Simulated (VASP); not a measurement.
# Zr2BAs (P4mm) in VASP: reference runs

How does Zr2BAs come out in PBE? The cell is run as given.

All numbers are computed with VASP 6.6.1; they aren't measurements. Logs are shortened: lines on timing, memory, paths and dates and some standing lists are left out, and cuts for length are marked.

## Step 1: The structure

The structure is tetragonal, space group P4mm (No. 99). Conventional cell: a = 3.808 Å, b = 3.808 Å, c = 4.592 Å, α = 90.00°, β = 90.00°, γ = 90.00°. Around Zr (site symmetry 2mm) lie 2 As at 2.33 Å and 2 B at 2.38 Å. B (site symmetry 4mm) is surrounded by 1 As at 1.82 Å. As (site symmetry 4mm) has 1 B at 1.82 Å as nearest neighbours.

The cell was built by a generator and needn't be a form met in nature.

## Step 2: Single point, PBE

Input file INCAR:

```
PREC = Accurate
ENCUT = 520
EDIFF = 1E-7
ISMEAR = -1
SIGMA = 0.05
LREAL = F
LASPH = T
NELM = 80
ALGO = Normal
ISIF = 2
LWAVE = F
LCHARG = F
GGA = PE
NBANDS = 24
```

Input file KPOINTS:

```
Automatic mesh
0
Gamma
  7 7 6
```

Input file POSCAR:

```
Zr2BAs
1.0
    3.8079007700      0.0000000000      0.0000000000
    0.0000000000      3.8079007700      0.0000000000
    0.0000000000      0.0000000000      4.5924265400
Zr B As
2 1 1
Direct
    0.5000000000      0.0000000000      0.6735522200
    0.0000000000      0.5000000000      0.6735522200
    0.5000000000      0.5000000000      0.3614028500
    0.5000000000      0.5000000000      0.9642002100
```

Potentials or basis: VASP PAW PBE potentials, release 64 (Zr_sv, B, As).

The run is started by

```
> cat potpaw_PBE.64/Zr_sv/POTCAR potpaw_PBE.64/B/POTCAR potpaw_PBE.64/As/POTCAR > POTCAR
> mpirun -np 1 vasp_std > vasp.out
```

OUTCAR:

```text
PREC = Accurate
   ENCUT = 520
   EDIFF = 1E-7
   ISMEAR = -1
   LREAL = F
   LASPH = T
   NELM = 80
   ISIF = 2
   GGA = PE

 ion  position               nearest neighbor table
   1  0.500  0.000  0.674-   4 2.33   4 2.33   3 2.38   3 2.38   2 2.69   2 2.69   2 2.69   2 2.69

   2  0.000  0.500  0.674-   4 2.33   4 2.33   3 2.38   3 2.38   1 2.69   1 2.69   1 2.69   1 2.69

   3  0.500  0.500  0.361-   4 1.82   2 2.38   1 2.38   1 2.38   2 2.38
   4  0.500  0.500  0.964-   3 1.82   2 2.33   1 2.33   1 2.33   2 2.33

  LATTYP: Found a simple tetragonal cell.
 ALAT       =     3.8079007700
 C/A-ratio  =     1.2060257915

  Lattice vectors:

 A1 = (   3.8079007700,   0.0000000000,   0.0000000000)
 A2 = (   0.0000000000,   3.8079007700,   0.0000000000)
 A3 = (   0.0000000000,   0.0000000000,   4.5924265400)

Analysis of symmetry for initial positions (statically):
=====================================================================
 Subroutine PRICEL returns:
 Original cell was already a primitive cell.

 Routine SETGRP: Setting up the symmetry group for a
 simple tetragonal supercell.

 Subroutine GETGRP returns: Found  8 space group operations
 (whereof  8 operations were pure point group operations)
 out of a pool of 16 trial point group operations.

The static configuration has the point symmetry C_4v.

Analysis of symmetry for dynamics (positions and initial velocities):
=====================================================================
 Subroutine PRICEL returns:
 Original cell was already a primitive cell.

 Routine SETGRP: Setting up the symmetry group for a
 simple tetragonal supercell.

 Subroutine GETGRP returns: Found  8 space group operations
 (whereof  8 operations were pure point group operations)
 out of a pool of 16 trial point group operations.

The dynamic configuration has the point symmetry C_4v.

 Subroutine INISYM returns: Found  8 space group operations
 (whereof  8 operations are pure point group operations),
 and found     1 'primitive' translations

----------------------------------------------------------------------------------------

                                     Primitive cell

  volume of cell :      66.5907

[... 88 lines left out ...]
   LSORBIT =      F    spin-orbit coupling
   LASPH  =      T    aspherical Exc in radial PAW
   ENCUT  =  520.0 eV  38.22 Ry    6.18 a.u.   7.08  7.08  8.54*2*pi/ulx,y,z
   NELM   =     80;   NELMIN=  2; NELMDL= -5     # of ELM steps
   EDIFF  = 0.1E-06   stopping-criterion for ELM
   LREAL  =      F    real-space projection
   EDIFFG = 0.1E-05   stopping-criterion for IOM
   NSW    =      0    number of steps for IOM
   IBRION =     -1    ionic relax: 0-MD 1-quasi-New 2-CG
   NFREE  =      0    steps in history (QN), initial steepest desc. (CG)
   ISIF   =      2    stress and relaxation
   ISYM   =      2    0-nonsym 1-usesym 2-fastsym
   POTIM  = 0.5000    time-step for ionic-motion
   TEBEG  =    0.0;   TEEND  =   0.0 temperature during run
   PSTRESS=    0.0 pullay stress
   NELECT =      32.0000    total number of electrons
   NUPDOWN=      -1.0000    fix difference up-down
   EMIN   =  10.00;   EMAX   =-10.00  energy-range for DOS
   EFERMI =   0.00;   METHOD = LEGACY
   ISMEAR =    -1;   SIGMA  =   0.05  broadening in eV -4-tet -1-fermi 0-gaus
   EFERMI_NEDOS =   21; number of points for ismear=-14 and -15
   IALGO  =     38    algorithm
   IMIX   =      4    mixing-type and parameters
     AMIX     =   0.40;   BMIX     =  1.00
     AMIX_MAG =   1.60;   BMIX_MAG =  1.00
  volume/ion in A,a.u.               =      16.65       112.34
  Fermi-wavevector in a.u.,A,eV,Ry     =   1.282292  2.423181 22.371696  1.644273
  Thomas-Fermi vector in A             =   2.414612
   LORBIT       =      0    0 simple, 1 ext, 2 COOP (PROOUT), +10 PAW based schemes
   GGA     = PE    functional components
   LHFCALC =     F    Hartree Fock is set to
   AEXX    =    0.0000 exact exchange contribution
   IVDW    =     0    specifies the selected vdW correction
   LEPSILON=     F    determine dielectric tensor
   LRPA    =     F    only Hartree local field effects (RPA)
 non-spin polarized calculation
  energy-cutoff  :      520.00
  volume of cell :       66.59
 maximum number of plane-waves:      1816
   NGX = 15   NGY = 15   NGZ = 17

 number of electron      32.0000000 magnetization

 Free energy of the ion-electron system (eV)
  ---------------------------------------------------
  ext. energy  EPLUGINS =         0.00000000
  ---------------------------------------------------
  free energy    TOTEN  =       -22.32996552 eV

  energy without entropy =      -22.31145057  energy(sigma->0) =      -22.32070805

 E-fermi :   8.2204     XC(G=0): -10.9929

 val. band max:        8.1906922963   @ k =   0.2857   0.2857   0.3333
 cond. band min:       8.2579860159   @ k =   0.4286   0.1429   0.3333
 fundamental gap:      0.0672937196
 Fermi energy:         8.2203691909

 k-point     1 :       0.0000    0.0000    0.0000
  band No.  band energies     occupation
      1     -39.9193      2.00000
      2     -39.2345      2.00000
      3     -18.8923      2.00000
      4     -18.8923      2.00000
      5     -18.2790      2.00000
      6     -17.5118      2.00000
[... 637 lines left out ...]
     23      12.9353      0.00000
     24      14.1373      0.00000

 [... further k-points ...]

------------------------ aborting loop because EDIFF is reached ----------------------------------------

  FORCE on cell =-STRESS in cart. coord.  units (eV):
  Direction    XX          YY          ZZ          XY          YZ          ZX
  --------------------------------------------------------------------------------------
  -------------------------------------------------------------------------------------
  Total       25.7110836     25.7110836     25.4997699      0.0000000      0.0000000      0.0000000
  in kB      618.6108034    618.6108034    613.5265780      0.0000000      0.0000000      0.0000000
  external PRESSURE =     616.9160616 kB  Pullay stress =       0.0000000 kB

 VOLUME and BASIS-vectors are now :
 -----------------------------------------------------------------------------
  energy-cutoff  :      520.00
  volume of cell :       66.59
      direct lattice vectors                 reciprocal lattice vectors
     3.807900770  0.000000000  0.000000000     0.262611885  0.000000000  0.000000000
     0.000000000  3.807900770  0.000000000     0.000000000  0.262611885  0.000000000
     0.000000000  0.000000000  4.592426540     0.000000000  0.000000000  0.217749809

 POSITION                                       TOTAL-FORCE (eV/Angst)
 -----------------------------------------------------------------------------------
      1.90395      0.00000      3.09324        -0.000000     -0.000000     -5.323849
      0.00000      1.90395      3.09324         0.000000      0.000000     -5.323849
      1.90395      1.90395      1.65972        -0.000000     -0.000000      1.792794
      1.90395      1.90395      4.42802        -0.000000     -0.000000      8.854904
 -----------------------------------------------------------------------------------
    total drift:                                0.000000      0.000000     -0.000196

  FREE ENERGIE OF THE ION-ELECTRON SYSTEM (eV)
  ---------------------------------------------------
  free  energy   TOTEN  =       -22.3299655192 eV

  energy  without entropy=      -22.3114505740  energy(sigma->0) =      -22.32070805
```

OSZICAR:

```text
N       E                     dE             d eps       ncg     rms          rms(c)
DAV:   1     0.283252703035E+03    0.28325E+03   -0.16545E+04  1920   0.130E+03
DAV:   2    -0.328329067590E+01   -0.28654E+03   -0.27278E+03  2280   0.368E+02
DAV:   3    -0.242441530106E+02   -0.20961E+02   -0.20344E+02  3632   0.754E+01
DAV:   4    -0.248243967422E+02   -0.58024E+00   -0.57957E+00  2256   0.137E+01
DAV:   5    -0.248512911257E+02   -0.26894E-01   -0.26893E-01  3112   0.199E+00    0.344E+01
DAV:   6    -0.226685286040E+02    0.21828E+01   -0.87286E+00  2160   0.150E+01    0.164E+01
DAV:   7    -0.223678116576E+02    0.30072E+00   -0.13969E+00  2224   0.694E+00    0.835E+00
DAV:   8    -0.223294168255E+02    0.38395E-01   -0.26994E-01  2496   0.309E+00    0.108E+00
DAV:   9    -0.223297287159E+02   -0.31189E-03   -0.35683E-02  2680   0.109E+00    0.397E-01
DAV:  10    -0.223299374217E+02   -0.20871E-03   -0.40051E-03  2400   0.448E-01    0.102E-01
DAV:  11    -0.223299395398E+02   -0.21181E-05   -0.29978E-04  2696   0.108E-01    0.362E-02
DAV:  12    -0.223299617436E+02   -0.22204E-04   -0.35437E-05  2696   0.385E-02    0.990E-03
DAV:  13    -0.223299650400E+02   -0.32963E-05   -0.52378E-06  2400   0.122E-02    0.466E-03
DAV:  14    -0.223299652436E+02   -0.20364E-06   -0.17837E-06  1984   0.687E-03    0.223E-03
DAV:  15    -0.223299655062E+02   -0.26258E-06   -0.76822E-08  1648   0.236E-03    0.510E-04
DAV:  16    -0.223299655192E+02   -0.12968E-07   -0.19856E-08  1472   0.922E-04
   1 F= -.22329966E+02 E0= -.22320708E+02  d E =-.185149E-01
```

stdout:

```text
POSCAR found type information on POSCAR ZrB As
 POSCAR found :  3 types and       4 ions
 scaLAPACK will be used
 LDA part: xc-table for (Slater+PW92), standard interpolation
 POSCAR, INCAR and KPOINTS ok, starting setup
 FFT: planning ... GRIDC
 FFT: planning ... GRID_SOFT
 FFT: planning ... GRID
 WAVECAR not read
 entering main loop
```

It took 46 s on 1 thread of Intel Xeon Platinum 8488C (Sapphire Rapids), shared host; peak memory 0.2 GiB.

What came out:

```yaml
Free_energy: -22.3300 eV
Pressure: 61.7 GPa
Largest_force: 8.855 eV/Å
Band_gap_on_the_k_mesh: none (metal or under the smearing width)
```

Forces in eV/Å, atoms in the order of the input:
```
Zr   0.000  0.000 -5.324
Zr   0.000  0.000 -5.324
B    0.000  0.000  1.793
As   0.000  0.000  8.855
```

Caveat: the pressure on the cell as given is tens of GPa; forces of over 1 eV/Å show positions far from the minimum, so gaps and moduli don't describe the material at rest.
